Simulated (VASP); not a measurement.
# SiCl₄: screened Coulomb integrals of an active space by constrained RPA

SiCl₄, molecule in box, 5 atoms in the cell.

| Functional | Screened Coulomb integral, mean over all pairs of target states (eV) | Bare Coulomb integral, mean over all pairs (eV) | Time (s) |
|---|---|---|---|
| LDA | 5.19 | 6.98 | 900 |
| PBE | 5.15 | 6.90 | 939 |
| r2SCAN | 5.37 | 7.02 | 1423 |
| PBE0 | 5.31 | 6.66 | 927 |
| HSE06 | 5.20 | 6.71 | 888 |

Limits: states of equal energy are mixed arbitrarily, so only means over all pairs are fixed, not single integrals; the molecule sits in a small periodic box, and no larger one was tried.

## Input of the first row

INCAR.step1:
```
ENCUT = 350
PREC = Accurate
ISMEAR = -1
SIGMA = 0.02
LASPH = True
EDIFF = 1E-7
GGA = CA
ALGO = Normal
NELM = 150
LWAVE = True
LCHARG = False
```

INCAR.step2, as INCAR.step1 but for:
```
- ALGO = Normal
- NELM = 150
+ ALGO = Exact
+ NELM = 1
+ NBANDS = 136
+ LOPTICS = True
```

INCAR.step3:
```
ENCUT = 350
PREC = Accurate
ISMEAR = -1
SIGMA = 0.02
LASPH = True
GGA = CA
ALGO = CRPA
NBANDS = 136
ENCUTGW = 90
PRECFOCK = Fast
LOCALIZED_BASIS = BLOCH
LWAVE = False
LCHARG = False
NCRPA_BANDS = 14 15 16 17
NTARGET_STATES = 14 15 16 17
```

KPOINTS:
```
k-points
0
Gamma
  1 1 1
```

POSCAR:
```
SiCl4
1.0
    7.8700000000      0.0000000000      0.0000000000
    0.0000000000      8.0800000000      0.0000000000
    0.0000000000      0.0000000000      8.2400000000
Cl Si
4 1
Direct
    0.3495235000      0.4455012400      0.6965048500
    0.6821791600      0.3095730200      0.4921116400
    0.3178208400      0.3725680700      0.3034951500
    0.5429034200      0.6904269800      0.4343932000
    0.4731067300      0.4545235100      0.4816262100
```

Commands (each step's output is kept before the next begins):
```
cat potpaw_LDA.64/Cl_GW/POTCAR potpaw_LDA.64/Si_GW/POTCAR > POTCAR
cp INCAR.step1 INCAR
mpirun -np 4 vasp_std > vasp.out
cp INCAR.step2 INCAR
mpirun -np 4 vasp_std > vasp.out
cp INCAR.step3 INCAR
mpirun -np 4 vasp_std > vasp.out
```

Changes of the last row against the first:
```
(all steps)
- GGA = CA
+ GGA = PE
+ LHFCALC = True
+ HFSCREEN = 0.2
- cat potpaw_LDA.64/Cl_GW/POTCAR potpaw_LDA.64/Si_GW/POTCAR > POTCAR
+ cat potpaw_PBE.64/Cl_GW/POTCAR potpaw_PBE.64/Si_GW/POTCAR > POTCAR
```

VASP 6.6.1 took 900 s on 4 cores (Intel Xeon Platinum 8488C (Sapphire Rapids)), a shared host.
